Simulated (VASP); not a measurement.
Computed with PBE GGA, VASP's PBE PAW potentials (set 64) (plane waves; VASP 6.6.1).

Input for VASP

File KPOINTS:
```
Automatic mesh
0
Gamma
5 5 3
0 0 0
```

File POSCAR:
```
LaP
1
    4.2739150000     0.0000000000     0.0000000000
    0.0000000000     4.2739150000     0.0000000000
    0.0000000000     0.0000000000     7.5255390000
La P
2 2
Direct
  0.0000000000   0.5000000000   0.0000000000
  0.5000000000   0.0000000000   0.5000000000
  0.0000000000   0.0000000000   0.2500000000
  0.0000000000   0.0000000000   0.7500000000
```

### INCAR
```
SYSTEM = LaP
PREC = Accurate; ENCUT = 400; LREAL = F
LASPH = T
EDIFF = 1E-6; NELM = 100; ALGO = Normal
LMAXMIX = 6
ISMEAR = -4
GGA = PE
ISIF = 2
LWAVE = F; LCHARG = F
```

POTCAR, in this order: La P (PBE.64 set). Program: vasp_std.

Output

**OSZICAR**
```
       N       E                     dE             d eps       ncg     rms          rms(c)
DAV:   1     0.330978319448E+03    0.33098E+03   -0.10157E+04   480   0.159E+03
DAV:   2     0.367217657827E+02   -0.29426E+03   -0.28988E+03   776   0.346E+02
DAV:   3    -0.215767778025E+02   -0.58299E+02   -0.57815E+02   776   0.190E+02
DAV:   4    -0.256162513899E+02   -0.40395E+01   -0.39823E+01   904   0.468E+01
DAV:   5    -0.260722029502E+02   -0.45595E+00   -0.45466E+00   840   0.144E+01    0.719E+00
DAV:   6    -0.237490933541E+02    0.23231E+01   -0.77173E+00   872   0.162E+01    0.447E+00
DAV:   7    -0.235084041883E+02    0.24069E+00   -0.12020E+00   856   0.933E+00    0.241E+00
DAV:   8    -0.235085067517E+02   -0.10256E-03   -0.15305E-01   896   0.351E+00    0.759E-01
DAV:   9    -0.235109137010E+02   -0.24069E-02   -0.30953E-02   944   0.132E+00    0.331E-01
DAV:  10    -0.235123633187E+02   -0.14496E-02   -0.71887E-03   824   0.881E-01    0.774E-02
DAV:  11    -0.235122275356E+02    0.13578E-03   -0.89738E-04   736   0.297E-01    0.405E-02
DAV:  12    -0.235122182431E+02    0.92925E-05   -0.31814E-04   872   0.111E-01    0.948E-03
DAV:  13    -0.235122330517E+02   -0.14809E-04   -0.32590E-05   856   0.426E-02    0.809E-03
DAV:  14    -0.235122355750E+02   -0.25233E-05   -0.80897E-06   704   0.239E-02    0.232E-03
DAV:  15    -0.235122354728E+02    0.10220E-06   -0.50592E-07   384   0.800E-03
   1 F= -.23512235E+02 E0= -.23512235E+02  d E =0.000000E+00
```

**OUTCAR**
```
------------------------ aborting loop because EDIFF is reached ----------------------------------------
  FORCE on cell =-STRESS in cart. coord.  units (eV):
  Direction    XX          YY          ZZ          XY          YZ          ZX
  --------------------------------------------------------------------------------------
  Total        1.3980574      1.3980574      1.5090469      0.0000000      0.0000000      0.0000000
  in kB       16.2946941     16.2946941     17.5883034      0.0000000      0.0000000      0.0000000
  external PRESSURE =      16.7258972 kB  Pullay stress =       0.0000000 kB
  volume of cell :      137.46
      direct lattice vectors                 reciprocal lattice vectors
     4.273915000  0.000000000  0.000000000     0.233977512  0.000000000  0.000000000
     0.000000000  4.273915000  0.000000000     0.000000000  0.233977512  0.000000000
     0.000000000  0.000000000  7.525539000     0.000000000  0.000000000  0.132880847
 POSITION                                       TOTAL-FORCE (eV/Angst)
 -----------------------------------------------------------------------------------
      0.00000      2.13696      0.00000         0.000000      0.000000      0.000000
      2.13696      0.00000      3.76277         0.000000      0.000000      0.000000
      0.00000      0.00000      1.88138         0.000000      0.000000     -0.000000
      0.00000      0.00000      5.64415         0.000000      0.000000      0.000000
 -----------------------------------------------------------------------------------
    total drift:                                0.000000      0.000000      0.000000
  FREE ENERGIE OF THE ION-ELECTRON SYSTEM (eV)
  ---------------------------------------------------
  free  energy   TOTEN  =       -23.5122354728 eV

  energy  without entropy=      -23.5122354728  energy(sigma->0) =      -23.51223547
```
(Selected blocks of OUTCAR.)

The structure was generated: LaP was put into the PtS type (P4_2/mmc), which need not be its known phase. The cell was not relaxed at this level. The run is one of a series of settings (ISMEAR = -4, SIGMA removed against the base run), some of them coarse on purpose.
